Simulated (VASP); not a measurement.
```
CELL_PARAMETERS angstrom
      1.37246    -2.37717     0.00000
      1.37246     2.37717     0.00000
      0.00000     0.00000     4.39742
ATOMIC_POSITIONS crystal
  Tc 0.33333 0.66667 0.25000
  Tc 0.68488 0.35155 0.75000
```

Computed with PBE GGA, VASP's PBE PAW potentials (set 64) (plane waves; VASP). Run with 480 eV cut-off, 14×14×8 Γ-centred mesh, first-order Methfessel-Paxton smearing of 0.10 eV, potentials Tc_pv.

Q: What does the run give for the energy per atom (σ→0), largest force, band gap (on the k-mesh) with the smallest direct gap where there is one?

A: 
* **band gap (on the k-mesh)**: none (metal, semimetal or under 0.01 eV)
* **energy per atom (σ→0)**: -10.348 eV/atom
* **largest force**: 0.140 eV/Å

The compound is Tc in the hcp structure. This cell was strained or had an atom moved on purpose.
